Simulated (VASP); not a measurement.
VASP runs on TeW (a trial cell in the rocksalt structure, space group Fm-3m) share one base input (PBE GGA, plane waves, VASP's PBE PAW potentials (set 64)) and change the settings named in each case.

POSCAR:
```
TeW
1
    0.0000000000     3.0144170000     3.0144170000
    3.0144170000     0.0000000000     3.0144170000
    3.0144170000     3.0144170000     0.0000000000
Te W
1 1
Direct
  0.0000000000   0.0000000000   0.0000000000
  0.5000000000   0.5000000000   0.5000000000
```

KPOINTS:
```
Automatic mesh
0
Gamma
7 7 7
0 0 0
```

INCAR:
```
# general
SYSTEM   =  TeW
PREC     =  Accurate
ENCUT    =  400
LREAL    =  .False.   # projection in real space or not
LASPH    =  .True.   # aspherical one-centre terms

# electronic loop
EDIFF    =  1E-6   # SCF stop (eV)
NELM     =  100
ALGO     =  Normal   # blocked Davidson
LMAXMIX  =  6   # l cut-off of mixed one-centre charges

# smearing
ISMEAR   =  0
SIGMA    =  0.05

# functional
GGA      =  PE   # PBE

# ions
ISIF     =  2   # forces and stress, cell fixed

# output
LWAVE    =  .False.
LCHARG   =  .False.
```

POTCAR, in this order: Te W_sv (PBE.64 set). Program: vasp_std.

```tsv
change	E(σ→0) (eV/atom)	−TS (eV)
base run	-6.1826	-0.0099
NELECT = 19.5	-7.9135	-0.0115
NELECT = 19.9	-6.5327	-0.0103
NELECT = 19.98	[?]	-0.0099
NELECT = 20.02	-6.1123	-0.0100
NELECT = 20.1	-5.8301	-0.0107
NELECT = 20.5	-4.4006	-0.0098
```

### Question
What belongs in the gaps?

### Answer

- NELECT = 19.98, E(σ→0) (eV/atom): -6.2528

Charged cells carry a uniform compensating background. Their total energies depend on the zero set for the average electrostatic potential, so the fall in energy as electrons are taken out doesn't mean that the crystal becomes more stable. Unless said otherwise, spin-orbit coupling is left out, though it shifts the bands of the heavy elements here.

Left out are runs that ran out of time, are held back, or changed the cell or the kind of run, fixed moments of cells without a moment, rows past the twelfth, gaps on odd meshes, pressures of charged cells and columns that move by less than the noise.

The structure was generated: TeW was put into the rocksalt type (Fm-3m), which need not be its known phase. The cell was not relaxed at this level.
